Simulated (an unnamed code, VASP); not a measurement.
# Cross-check of TePtS (1T-PtSTe monolayer) between VASP and the unnamed code

Aim: how closely do two programs agree when they are given the same cell, functional and k mesh? The cell is taken from a series of runs on this material, whose earlier steps may have relaxed, scaled, displaced or heated it; both programs get it as it stands.

Calculated with the unnamed code; plane waves, with VASP 6.6.1 beside it; PBE with D3(BJ).

### 1. Set-up

The cell holds 3 atoms: 1 Te, 1 Pt and 1 S. Its edges and angles: a = 3.764 Å, b = 3.764 Å, c = 20.662 Å, α = 90.0°, β = 90.0°, γ = 120.0°. Vacuum lies along c.

Structure file:

```
Te Pt S
1.0
     3.76434    0.00000    0.00000
    -1.88217    3.26001    0.00000
     0.00000    0.00000   20.66169
Te Pt S
1 1 1
Direct
  0.66667 0.33333 0.43559
  0.00000 0.00000 0.50630
  0.33333 0.66667 0.56441
```

### 2. VASP: single point, PBE with D3(BJ)

A single point takes one fixed geometry, so differences don't come from the geometry; what else differs is listed under the comparison.

Lines of VASP's logs that name or quote its potential files are left out.

INCAR reads:

```
SYSTEM = TePtS
PREC = Accurate
ENCUT = 400
EDIFF = 1E-06
NELM = 120
ISMEAR = -1
SIGMA = 0.02585
LREAL = .FALSE.
ALGO = Normal
GGA = PE
IVDW = 12
NBANDS = 17
LASPH = .TRUE.
LORBIT = 11
LWAVE = .FALSE.
LCHARG = .FALSE.
ISIF = 2
LDIPOL = .TRUE.
IDIPOL = 3
DIPOL = 0.5 0.5 0.502
LVHAR = .TRUE.
GGA_COMPAT = .FALSE.
EFERMI = MIDGAP
NELMDL = -8
```

POSCAR reads:

```
TePtS
1.0
    3.7643383072      0.0000000000      0.0000000000
   -1.8821691536      3.2600126024      0.0000000000
    0.0000000000      0.0000000000     20.6616875424
Te Pt S
1 1 1
Direct
    0.6666666667      0.3333333333      0.4355888154
    0.0000000000      1.0000000000      0.5062960648
    0.3333333334      0.6666666666      0.5644111846
```

KPOINTS reads:

```
Automatic mesh
0
Gamma
12 12 1
0 0 0
```

Potentials, in the order of the species: Te, Pt and S (PBE family, release 64).

On the command line:

```bash
$ mpirun -np 1 vasp_std
```

Numbers of over 12 decimals in the logs are rounded to 6 here.

What it wrote:

```text
[banner, memory and clock lines left out]
running    1 mpi-ranks, on    1 nodes
 distrk:  each k-point on    1 cores,    1 groups
 distr:  one band on    1 cores,    1 groups

 POSCAR found type information on POSCAR TePtS
 POSCAR found :  3 types and       3 ions
 LDA part: xc-table for (Slater+PW92), standard interpolation
 POSCAR, INCAR and KPOINTS ok, starting setup
 FFT: planning ... GRIDC
 FFT: planning ... GRID_SOFT
 FFT: planning ... GRID
 WAVECAR not read
 entering main loop
       N       E                     dE             d eps       ncg     rms          rms(c)
DAV:   1     0.145888501411E+03    0.14589E+03   -0.65454E+03   646   0.775E+02
DAV:   2    -0.776120479944E+00   -0.14666E+03   -0.14016E+03   945   0.157E+02
DAV:   3    -0.149465307302E+02   -0.14170E+02   -0.14086E+02   772   0.601E+01
DAV:   4    -0.152377428485E+02   -0.29121E+00   -0.29092E+00   974   0.997E+00
DAV:   5    -0.152427163641E+02   -0.49735E-02   -0.49732E-02   913   0.120E+00
DAV:   6    -0.152428229323E+02   -0.10657E-03   -0.10657E-03   975   0.140E-01
DAV:   7    -0.152428239844E+02   -0.10521E-05   -0.10522E-05   922   0.139E-02
DAV:   8    -0.152428239993E+02   -0.14878E-07   -0.14704E-07   750   0.177E-03    0.138E+01
DAV:   9    -0.143717713737E+02    0.87105E+00   -0.55197E+00   906   0.212E+01    0.888E+00
DAV:  10    -0.142700803879E+02    0.10169E+00   -0.24518E+00   839   0.111E+01    0.369E+00
DAV:  11    -0.141958496496E+02    0.74231E-01   -0.49504E-01   868   0.424E+00    0.721E-01
DAV:  12    -0.141915506408E+02    0.42990E-02   -0.10659E-01   768   0.200E+00    0.454E-01
DAV:  13    -0.141907173364E+02    0.83330E-03   -0.10843E-02   838   0.566E-01    0.225E-01
DAV:  14    -0.141907721147E+02   -0.54778E-04   -0.11661E-03   991   0.220E-01    0.161E-01
DAV:  15    -0.141909355749E+02   -0.16346E-03   -0.28452E-04   825   0.864E-02    0.510E-02
DAV:  16    -0.141909149993E+02    0.20576E-04   -0.29072E-04   883   0.785E-02    0.223E-02
DAV:  17    -0.141909345745E+02   -0.19575E-04   -0.12355E-05   767   0.199E-02    0.169E-02
DAV:  18    -0.141909857493E+02   -0.51175E-04   -0.13698E-05   716   0.176E-02    0.538E-03
DAV:  19    -0.141910099621E+02   -0.24213E-04   -0.25462E-06   677   0.732E-03    0.773E-03
DAV:  20    -0.141910191839E+02   -0.92218E-05   -0.38479E-07   644   0.300E-03    0.484E-03
DAV:  21    -0.141910419869E+02   -0.22803E-04   -0.25741E-06   558   0.541E-03    0.207E-03
DAV:  22    -0.141910429278E+02   -0.94095E-06   -0.80073E-08   713   0.158E-03
   1 F= -.15123427E+02 E0= -.15123427E+02  d E =-.337699E-08
```

OUTCAR, selected parts (step 2):

```text
ion  position               nearest neighbor table
   1  0.667  0.333  0.436-   2 2.62   2 2.62   2 2.62
   2  0.000  0.000  0.506-   3 2.48   3 2.48   3 2.48   1 2.62   1 2.62   1 2.62
   3  0.333  0.667  0.564-   2 2.48   2 2.48   2 2.48

  LATTYP: Found a hexagonal cell.
 ALAT       =     3.7643383072
 C/A-ratio  =     5.4887966639

 Subroutine GETGRP returns: Found  6 space group operations
 (whereof  6 operations were pure point group operations)

The static configuration has the point symmetry C_3v.

 Found     19 irreducible k-points:

   k-points           NKPTS =     19   k-points in BZ     NKDIM =     19   number of bands    NBANDS=     17

   dimension x,y,z NGX =    28 NGY =   28 NGZ =  140
   dimension x,y,z NGXF=    56 NGYF=   56 NGZF=  280

   ENCUT  =  400.0 eV  29.40 Ry    5.42 a.u.   6.14  6.14 33.69*2*pi/ulx,y,z

   NELECT =      22.0000    total number of electrons

 k-points in reciprocal lattice and weights: Automatic mesh
   0.00000000  0.00000000  0.00000000       0.007
   0.08333333  0.00000000  0.00000000       0.042
   0.16666667  0.00000000  0.00000000       0.042
   0.25000000  0.00000000  0.00000000       0.042
   0.33333333  0.00000000  0.00000000       0.042
   0.41666667  0.00000000  0.00000000       0.042
   0.50000000  0.00000000  0.00000000       0.021
   0.08333333  0.08333333  0.00000000       0.042
   0.16666667  0.08333333  0.00000000       0.083
[...]
0.33333333  0.25000000  0.00000000       0.083
   0.33333333  0.33333333  0.00000000       0.014

 dipolmoment           0.000000      0.000000      0.101333 electrons x Angstroem

 average (electrostatic) potential at core
       1 -96.8031       2 -76.5945       3 -93.5908

 E-fermi :  -1.8442

 k-point     1 :       0.0000    0.0000    0.0000
  band No.  band energies     occupation
    ...
      7      -5.3898      2.00000
      8      -4.0705      2.00000
      9      -2.7940      2.00000
     10      -2.3227      2.00000
     11      -2.3227      2.00000
     12       0.6113      0.00000
     13       0.6113      0.00000
     14       1.5960      0.00000
     15       2.6396      0.00000
     16       3.2928      0.00000
    ...

 k-point     2 :       0.0833    0.0000    0.0000
  band No.  band energies     occupation
    ...
      7      -5.4358      2.00000
      8      -4.1509      2.00000
      9      -2.8824      2.00000
     10      -2.3420      2.00000
     11      -2.3398      2.00000
     12       0.0784      0.00000
     13       0.4768      0.00000
     14       1.7695      0.00000
     15       2.8527      0.00000
     16       3.4602      0.00000
    ...

 k-point     3 :       0.1667    0.0000    0.0000
  band No.  band energies     occupation
    ...
      7      -5.5314      2.00000
      8      -4.4449      2.00000
      9      -3.0111      2.00000
     10      -2.4590      2.00000
     11      -2.3323      2.00000
     12      -0.8106      0.00000
     13       0.2334      0.00000
     14       2.1644      0.00000
     15       3.2355      0.00000
     16       3.5674      0.00000
    ...

 Edisp (eV)   -0.93238

  Total      -0.13637    -0.13637    -0.10451     0.00000     0.00000     0.00000
  in kB      -0.86172    -0.86172    -0.66039     0.00000     0.00000     0.00000
  external pressure =       -0.79 kB  Pullay stress =        0.00 kB

  energy-cutoff  :      400.00
  volume of cell :      253.56
      direct lattice vectors                 reciprocal lattice vectors
     3.764338307  0.000000000  0.000000000     0.265650937  0.153373640  0.000000000
    -1.882169154  3.260012602  0.000000000     0.000000000  0.306747280  0.000000000
     0.000000000  0.000000000 20.661687542     0.000000000  0.000000000  0.048398757

 POSITION                                       TOTAL-FORCE (eV/Angst)
 -----------------------------------------------------------------------------------
      1.88217      1.08667      9.00000        -0.000000      0.000000      0.031479
      0.00000      0.00000     10.46093        -0.000000      0.000000     -0.001828
      0.00000      2.17334     11.66169         0.000000     -0.000000     -0.029651
 -----------------------------------------------------------------------------------
    total drift:                               -0.000000      0.000000      0.000199

  FREE ENERGIE OF THE ION-ELECTRON SYSTEM (eV)
  ---------------------------------------------------
  free  energy   TOTEN  =       -15.1234269781 eV

  energy  without entropy=      -15.1234269747  energy(sigma->0) =      -15.12342698

 vacuum level on the upper side and lower side of the slab         3.951         2.456

 total charge
# of ion       s       p       d       tot
------------------------------------------
    1        1.385   1.933   0.064   3.382
    2        0.672   0.690   8.014   9.376
    3        1.361   2.239   0.000   3.600
--------------------------------------------------
tot          3.418   4.862   8.078  16.358

[... 3 further parts left out ...]
```

### 3. The unnamed code: single point, PBE with D3(BJ)

The unnamed code runs on its PAW soft_1 files.

The same cell, functional, mesh and smearing now go to the unnamed code, which takes its cutoff from its data sets.

input.yaml reads:

```yaml
crystal:
  lattice:
    - [3.7643383072, 0.0, 0.0]
    - [-1.8821691536, 3.2600126024, 0.0]
    - [0.0, 0.0, 20.6616875424]
  atoms:
    - { symbol: Te, position: [0.6666666667, 0.3333333333, 0.4355888154] }
    - { symbol: Pt, position: [0.0, 0.0, 0.5062960648] }
    - { symbol: S, position: [0.3333333333, 0.6666666667, 0.5644111846] }
kpoints:
  mp_grid: { grid: [12, 12, 1] }
  band_path:
    path: [[0, 0, 0], [0.5, 0, 0], [0.33333333, 0.33333333, 0], [0, 0, 0]]
    npoints: 16
hamiltonian:
  xc: pbe
  dispersion: d3bj
  pseudopotentials: { kind: paw, paw: { folder: soft_1 } }
scf:
  occupations: { method: fermi_dirac, width: 0.02585 }
  convergence: { dr2_threshold: 1.0e-10 }
efield:
  axis: 3
  dipole_correction: true
  ramp_position: 0.97
  ramp_width: 0.06
  amplitude: 0
output:
  dos: { projected: true, e_range: [-6, 5] }
  write_potential: true
  write_density: true
  volumetric_format: npy
  elf: true
```

On the command line:

```bash
$ dft run input.yaml --threads 2 --pin off --max-ram 3072MiB --backend cpu --events-out ev --progress --plain --runs-dir out
```

What it wrote:

```text
Engine: dft, aarch64-unknown-linux-gnu
Pseudopotentials: kind: paw
Pseudopotential: Te, paw, valence charge 16, recommended cutoff 420 eV (normal), soft_1/Te.paw
Pseudopotential: Pt, paw, valence charge 18, recommended cutoff 420 eV (normal), soft_1/Pt.paw
Pseudopotential: S, paw, valence charge 6, recommended cutoff 420 eV (normal), soft_1/S.paw
Functional definition: PBE
  parameter kappa = 0.804
  parameter beta = 0.066725
  exchange = pbe_x(kappa = kappa, mu = beta*pi^2/3)
  correlation = pbe_c(beta = beta)
Crystal: 3 atoms, lattice volume = 253.556 Å³
Basis set: ecut = 420 eV, 4965 PW (Γ)
Bands: 24, of which v1, the nominal top of the filled ones, is band 20 counted from 1 (19 counted from 0)
Symmetry: 6 space group operations
Space group: P3m1 (ITA 156), of the structure as read, at distance tolerance 6.3e-5 Å
k-points: 19 of 144 (time reversal used)
Non-local potential: Te, projectors of the file, l = 0: 2, l = 1: 2, l = 2: 2, l = 3: 1
Non-local potential: Pt, projectors of the file, l = 0: 3, l = 1: 2, l = 2: 2, l = 3: 1
Non-local potential: S, projectors of the file, l = 0: 2, l = 1: 2, l = 2: 1
PAW form: soft (Blöchl's): semilocal exchange-correlation on the pseudo side does not see the compensation charge
PAW one-centre angular grid: Te, 590 points (default); XC on 64 Gauss nodes
PAW one-centre angular grid: Pt, 590 points (default); XC on 64 Gauss nodes
PAW one-centre angular grid: S, 110 points (default); XC on 64 Gauss nodes
Initial density: superposition of atomic densities (neutral atoms: chi_scale 0, normalization atom)
Initial wavefunctions: pseudopotential atomic-orbital guess
Functional: x = pbe(κ = 0.804, μ = 0.219515), c = pbe(β = 0.066725)
SCF iter   1: F=—  HF=-20409.581867 eV  |F-HF|=—  |Δ(HF+E_count)|=         —  Δρ=3.93e-2  dr2=5.67e0  ethr=3.10e-3  p=0.000 e·Å  D=2.25e-7 V/Å  ΔV_dip=-0.00 eV  dr2_dipole=3.49e-1  V_vac-E_F(+/−)=4.93/4.93 eV  ⟨swp⟩=10.7  Hψ=2900  notcnv=0
efield: sawtooth ramp at fractional position 0.9700 (set: `efield.ramp_position`, or a place that a band, a saddle search or an elastic batch's reference lends), width 0.0600; the density the first Hamiltonian is built on has a dipole p = 0.000 e·Å; the dipole correction subtracts the counter field D = 2.25e-7 V/Å, which shifts the + side's vacuum level by -0.00 eV against the − side's; the planar-averaged density in the ramp window peaks in size at 3.9e-6 e/Å³
preconditioner: auto → Resta (q_TF=auto, 2.005 Å⁻¹)  ε∞=2.7  [insulator: Δε(μ)=1.424 eV  Ē_g=8.419 eV  σ=0.026 eV  W_gap=1.00  n_scr=30 (ndim 8)  ℏωp=10.9 eV  f_vac=0.691  D(μ)=0.00/eV (n_scr^D=0)  ε∞_Penn≈2.7  vacuum switching on, ρ_ref=5.1e-3 e/Å³]
SCF iter   2: F=—  HF=-20409.241198 eV  |F-HF|=—  |Δ(HF+E_count)|=   3.41e-1  Δρ=2.52e-2  dr2=5.94e0  ethr=3.10e-3  p=-0.191 e·Å  D=-1.36e-1 V/Å  ΔV_dip=2.82 eV  dr2_dipole=8.25e-1  V_vac-E_F(+/−)=6.73/3.92 eV  ⟨swp⟩=4.8  Hψ=1317  notcnv=0
SCF iter   3: F=—  HF=-20408.659090 eV  |F-HF|=—  |Δ(HF+E_count)|=   5.82e-1  Δρ=1.08e-2  dr2=7.98e-1  ethr=3.10e-3  p=-0.050 e·Å  D=-3.59e-2 V/Å  ΔV_dip=0.74 eV  dr2_dipole=1.58e-1  V_vac-E_F(+/−)=5.67/4.93 eV  ⟨swp⟩=3.7  Hψ=889  notcnv=0
SCF iter   4: F=—  HF=-20408.581469 eV  |F-HF|=—  |Δ(HF+E_count)|=   7.76e-2  Δρ=7.84e-3  dr2=7.06e-2  ethr=2.00e-3  p=-0.099 e·Å  D=-7.04e-2 V/Å  ΔV_dip=1.45 eV  dr2_dipole=6.77e-4  V_vac-E_F(+/−)=5.88/4.43 eV  ⟨swp⟩=3.0  Hψ=646  notcnv=0
SCF iter   5: F=—  HF=-20408.577719 eV  |F-HF|=—  |Δ(HF+E_count)|=   3.75e-3  Δρ=1.67e-3  dr2=5.46e-2  ethr=1.77e-4  p=-0.117 e·Å  D=-8.35e-2 V/Å  ΔV_dip=1.73 eV  dr2_dipole=1.24e-2  V_vac-E_F(+/−)=5.92/4.19 eV  ⟨swp⟩=3.6  Hψ=778  notcnv=0
SCF iter   6: F=—  HF=-20408.572911 eV  |F-HF|=—  |Δ(HF+E_count)|=   4.81e-3  Δρ=3.14e-4  dr2=3.46e-4  ethr=1.36e-4  p=-0.104 e·Å  D=-7.39e-2 V/Å  ΔV_dip=1.53 eV  dr2_dipole=2.33e-5  V_vac-E_F(+/−)=5.83/4.30 eV  ⟨swp⟩=3.2  Hψ=604  notcnv=0
SCF iter   7: F=—  HF=-20408.573031 eV  |F-HF|=—  |Δ(HF+E_count)|=   1.20e-4  Δρ=9.63e-5  dr2=3.29e-5  ethr=8.64e-7  p=-0.104 e·Å  D=-7.39e-2 V/Å  ΔV_dip=1.53 eV  dr2_dipole=2.62e-6  V_vac-E_F(+/−)=5.81/4.29 eV  ⟨swp⟩=3.4  Hψ=855  notcnv=0
SCF iter   8: F=—  HF=-20408.573044 eV  |F-HF|=—  |Δ(HF+E_count)|=   1.31e-5  Δρ=4.30e-5  dr2=2.95e-5  ethr=8.22e-8  p=-0.103 e·Å  D=-7.35e-2 V/Å  ΔV_dip=1.52 eV  dr2_dipole=6.09e-6  V_vac-E_F(+/−)=5.81/4.29 eV  ⟨swp⟩=2.1  Hψ=689  notcnv=0
SCF iter   9: F=—  HF=-20408.573048 eV  |F-HF|=—  |Δ(HF+E_count)|=   3.46e-6  Δρ=1.88e-5  dr2=7.19e-6  ethr=7.39e-8  p=-0.103 e·Å  D=-7.35e-2 V/Å  ΔV_dip=1.52 eV  dr2_dipole=1.60e-6  V_vac-E_F(+/−)=5.81/4.29 eV  ⟨swp⟩=1.0  Hψ=456  notcnv=0
SCF iter  10: F=—  HF=-20408.573040 eV  |F-HF|=—  |Δ(HF+E_count)|=   7.92e-6  Δρ=4.07e-6  dr2=2.29e-7  ethr=1.80e-8  p=-0.103 e·Å  D=-7.36e-2 V/Å  ΔV_dip=1.52 eV  dr2_dipole=4.59e-8  V_vac-E_F(+/−)=5.81/4.29 eV  ⟨swp⟩=1.2  Hψ=460  notcnv=0
SCF iter  11: F=—  HF=-20408.573124 eV  |F-HF|=—  |Δ(HF+E_count)|=   8.44e-5  Δρ=1.03e-6  dr2=5.98e-9  ethr=5.74e-10  p=-0.103 e·Å  D=-7.37e-2 V/Å  ΔV_dip=1.52 eV  dr2_dipole=4.05e-10  V_vac-E_F(+/−)=5.81/4.29 eV  ⟨swp⟩=2.1  Hψ=653  notcnv=0
SCF iter  12: F=—  HF=-20408.573124 eV  |F-HF|=—  |Δ(HF+E_count)|=  9.46e-11  Δρ=2.58e-7  dr2=2.22e-10  ethr=1.49e-11  p=-0.103 e·Å  D=-7.37e-2 V/Å  ΔV_dip=1.52 eV  dr2_dipole=2.94e-12  V_vac-E_F(+/−)=5.81/4.29 eV  ⟨swp⟩=3.3  Hψ=919  notcnv=0
SCF iter  13: F=-20408.573124 eV  HF=-20408.573124 eV  |F-HF|=5.09e-11  |Δ(HF+E_count)|=  6.55e-11  Δρ=6.53e-8  dr2=2.57e-11  ethr=1.00e-12  p=-0.103 e·Å  D=-7.37e-2 V/Å  ΔV_dip=1.52 eV  dr2_dipole=2.54e-12  V_vac-E_F(+/−)=5.81/4.29 eV  ⟨swp⟩=4.4  Hψ=1487  notcnv=0
SCF 1 converged in 13 iterations: F = -20408.573124 eV  dr2 = 2.57e-11
  greatest PAW one-centre occupation: 1.000 electrons in one spin orbital (limit 2), on the Pt atom at site 1 (counted from 0), in its partial waves of l = 0
NSCF: frozen V_eff on 49 k-points
efield: sawtooth ramp at fractional position 0.9700 (kept from the solve that this one continues, or follows in the run), width 0.0600; the density the first Hamiltonian is built on has a dipole p = -0.103 e·Å; the dipole correction subtracts the counter field D = -7.37e-2 V/Å, which shifts the + side's vacuum level by +1.52 eV against the − side's; the planar-averaged density in the ramp window peaks in size at 3.8e-6 e/Å³
WARN: The output density's exchange-correlation potential varies sharply where the density is thin. Do not read a vacuum level from v_tot or v_xc, or from such a field of the output density. On a cell that repeats whose density bears no net charge and no dipole along the vacuum's axis use v_es (v_loc + v_h of the components); under efield.dipole_correction with no amplitude use v_es + v_field, which holds any externa [...]
SCF converged after 13 iterations
Free energy (F): -20408.573124 eV
Harris-Foulkes:  -20408.573124 eV  (|F-HF|=5.09e-11)
Internal energy: -20408.573124 eV  (E = F + TS)
E sigma→0 (E₀):  -20408.573124 eV
Fermi energy:    -0.652697 eV
Dipole field:    D = -0.073659 V/Å  (p = -0.103214 e·Å, saw-weighted, corrected)
Work function:   Φ+ = 5.8097 eV   Φ− = 4.2878 eV
Levels:          The Fermi level and band energies are counted from a zero that moves with the ramp; work functions are not
--- Per-component energies (eV) ---
  E_band       = -1029.943396
  E_kinetic    = 872.977892
  E_local      = -31000.885459  (includes V_loc(G=0)·N_el)
  E_nonlocal   = 303.536485
  E_hartree    = 14986.905742
  E_xc         = -442.946211
  E_vxc        = -454.992214  (∫ρ·V_xc dr)
  E_paw        = -14763.706487  (= ΣΔE_a)
  E_vpaw       = -723.592540  (= ΣTr[D̂ρ^β])
  E_aug_tail   = 0.001191  (compensation charges beyond the density's cutoff)
  E_efield     = 0.003801  (sawtooth field / dipole correction)
  E_vefield    = -0.800205  (∫n·V_field dr)
  E_ewald      = 9636.472393
  E_disp       = -0.932471  (pairwise vdW)
  E_smearing   = -0.000000  (= −TS)
  E_closure    = 0.000000  (closes the sum)
  Σ components = -20408.573124   (vs F -20408.573124, Δ=0.00e0)
--- Band table (eV; the first three rows and the last of 19) ---
  k-point 0: bands = [... 16 lower, -2.8842, -1.5956, -1.1322, -1.1322, 1.8021, 1.8021, 2.7897, 3.8667]
  k-point 1: bands = [... 16 lower, -2.9637, -1.6874, -1.1494, -1.1492, 1.2696, 1.6678, 2.9662, 4.0852]
  k-point 2: bands = [... 16 lower, -3.2559, -1.8205, -1.2680, -1.1374, 0.3817, 1.4248, 3.3663, 4.4567]
  k-point 18: bands = [... 16 lower, -4.1814, -3.2326, -2.5399, -2.1166, -0.2413, 1.0161, 3.9919, 5.8371]
```

Elapsed: 15 s, on 2 threads of Arm Neoverse V1, shared host; peak memory 0.51 GiB.

The column dr2 measures how far the density is from self-consistency, as an energy; F and HF (Harris–Foulkes) agree once it is small.

### 4. Side by side

Known differences besides the potentials themselves: the data sets hold 40 valence electrons in the unnamed code (on its PAW soft_1 files) and 22 in VASP; the cutoff is 420 eV in the unnamed code and 400 eV in VASP. Total energies have different zeros and are not compared.

The two programs side by side:

```csv
quantity,unnamed code,VASP,difference
gap on the k mesh (eV),0.889,0.892,-0.003
```

A gap on the mesh is an upper bound, since the band edges may lie between its points; neither run holds spin-orbit coupling, which can move the band edges of a compound of Pt. Where the cell holds vacuum, a pressure given here is an average over it and none of the material.

### 5. Summary of results

| Property | Result |
| --- | --- |
| difference in gap on the k mesh (single point, PBE with D3(BJ)) | -0.0030 eV |

**Reading.** The difference in gap on the k mesh is -0.0030 eV (single point, PBE with D3(BJ)), within the 0.08 eV picked in this series as the mark of a large difference. The data sets hold unlike numbers of valence electrons (40 in the unnamed code and 22 in VASP), so part of the differences may come from the potentials. How closely two codes agree says nothing of how well the functional describes the real material.

[Lines on the potential files, build, host, timing and source positions are cut from VASP's logs without a mark.]

[Logs are printed without paths, hosts, clocks, repeated set-up lines and the standing remarks that a program may print on its own settings, such as how far it seeks lower states.]

[Hosts, paths, dates, database ids (printed as entryN), source tags and the programs' standing remarks are cut or masked in the printed files.]

[VASP runs that did not converge can be left out without a line of their own.]
